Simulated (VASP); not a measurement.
Calculation: PBE GGA, VASP's PBE PAW potentials (set 64) (plane waves; VASP).

Input for VASP

**POSCAR**
```
WSe2
1
    3.3199300000     0.0000000000     0.0000000000
   -1.6599650000     2.8751440000     0.0000000000
    0.0000000000     0.0000000000    13.7371900000
W Se
2 4
Direct
  0.6950210000   0.3408000000   0.7520050000
  0.3114330000   0.6574840000   0.2499820000
  0.3091170000   0.6948750000   0.8669130000
  0.6661260000   0.3518150000   0.1342380000
  0.6578880000   0.3111200000   0.3659760000
  0.3604150000   0.6439070000   0.6308870000
```

File KPOINTS:
```
Automatic mesh
0
Gamma
7 7 2
0.5 0.5 0.5
```

**INCAR**
```
SYSTEM = WSe2
PREC = Accurate
ENCUT = 300
EDIFF = 1E-6
NELM = 100
ALGO = Normal
LREAL = .FALSE.
LASPH = .TRUE.
ISMEAR = 0
SIGMA = 0.01
GGA = PE
LMAXMIX = 6
LWAVE = .FALSE.
LCHARG = .FALSE.
ISIF = 2
```

POTCAR, in this order: W_sv Se (PBE.64 set). Program: vasp_std.

Output

### OSZICAR
```
       N       E                     dE             d eps       ncg     rms          rms(c)
DAV:   1     0.391317411882E+03    0.39132E+03   -0.21917E+04 10474   0.109E+03
DAV:   2    -0.208392029224E+02   -0.41216E+03   -0.40314E+03 11121   0.339E+02
DAV:   3    -0.439625086153E+02   -0.23123E+02   -0.22936E+02 11233   0.777E+01
DAV:   4    -0.445053440368E+02   -0.54284E+00   -0.54114E+00 11409   0.122E+01
DAV:   5    -0.445179211338E+02   -0.12577E-01   -0.12570E-01 11406   0.178E+00    0.318E+01
DAV:   6    -0.429935956124E+02    0.15243E+01   -0.98042E+00 10295   0.176E+01    0.119E+01
DAV:   7    -0.427768854441E+02    0.21671E+00   -0.33336E+00 10211   0.799E+00    0.578E+00
DAV:   8    -0.426615966796E+02    0.11529E+00   -0.46983E-01 12209   0.406E+00    0.111E+00
DAV:   9    -0.426630317777E+02   -0.14351E-02   -0.49142E-02 11755   0.112E+00    0.639E-01
DAV:  10    -0.426623676688E+02    0.66411E-03   -0.10272E-02 11806   0.648E-01    0.843E-02
DAV:  11    -0.426624825230E+02   -0.11485E-03   -0.57151E-04 11489   0.142E-01    0.495E-02
DAV:  12    -0.426625214820E+02   -0.38959E-04   -0.11782E-04 11182   0.636E-02    0.539E-02
DAV:  13    -0.426625521673E+02   -0.30685E-04   -0.49982E-05 11090   0.390E-02    0.691E-03
DAV:  14    -0.426625569568E+02   -0.47895E-05   -0.54775E-06  9859   0.128E-02    0.412E-03
DAV:  15    -0.426625579494E+02   -0.99255E-06   -0.12978E-06  8165   0.627E-03
   1 F= -.42662558E+02 E0= -.42662558E+02  d E =-.128095E-45
```

OUTCAR:
```
------------------------ aborting loop because EDIFF is reached ----------------------------------------
  FORCE on cell =-STRESS in cart. coord.  units (eV):
  Direction    XX          YY          ZZ          XY          YZ          ZX
  --------------------------------------------------------------------------------------
  Total        4.2496364      3.8778865     10.4150923      1.5188629      0.2169889      3.2887854
  in kB       51.9249309     47.3826388    127.2586390     18.5584933      2.6513176     40.1846038
  external PRESSURE =      75.5220696 kB  Pullay stress =       0.0000000 kB
  volume of cell :      131.13
      direct lattice vectors                 reciprocal lattice vectors
     3.319930000  0.000000000  0.000000000     0.301211170  0.173904333  0.000000000
    -1.659965000  2.875144000  0.000000000     0.000000000  0.347808666  0.000000000
     0.000000000  0.000000000 13.737190000     0.000000000  0.000000000  0.072795091
 POSITION                                       TOTAL-FORCE (eV/Angst)
 -----------------------------------------------------------------------------------
      1.74170      0.97985     10.33044        -1.600450     -0.400081     -1.753371
     -0.05746      1.89036      3.43405         0.955233      0.421960      0.079062
     -0.12722      1.99787     11.90895         2.004784     -0.282459      2.314884
      1.62749      1.01152      1.84405        -0.312468     -0.771111     -1.803127
      1.66769      0.89451      5.02748        -0.637488      0.351099      1.721153
      0.12769      1.85133      8.66661        -0.409611      0.680592     -0.558600
 -----------------------------------------------------------------------------------
    total drift:                               -0.000348      0.000046      0.000663
  FREE ENERGIE OF THE ION-ELECTRON SYSTEM (eV)
  ---------------------------------------------------
  free  energy   TOTEN  =       -42.6625579494 eV

  energy  without entropy=      -42.6625579494  energy(sigma->0) =      -42.66255795
```
(Selected blocks of OUTCAR.)

At this cut-off the stress carries a Pulay error, which pulls relaxed volumes low.

The structure comes from a computed database's WSe2 entry; how it stands against other phases isn't given here. The cell was not relaxed at this level, atoms are displaced from their ideal sites.
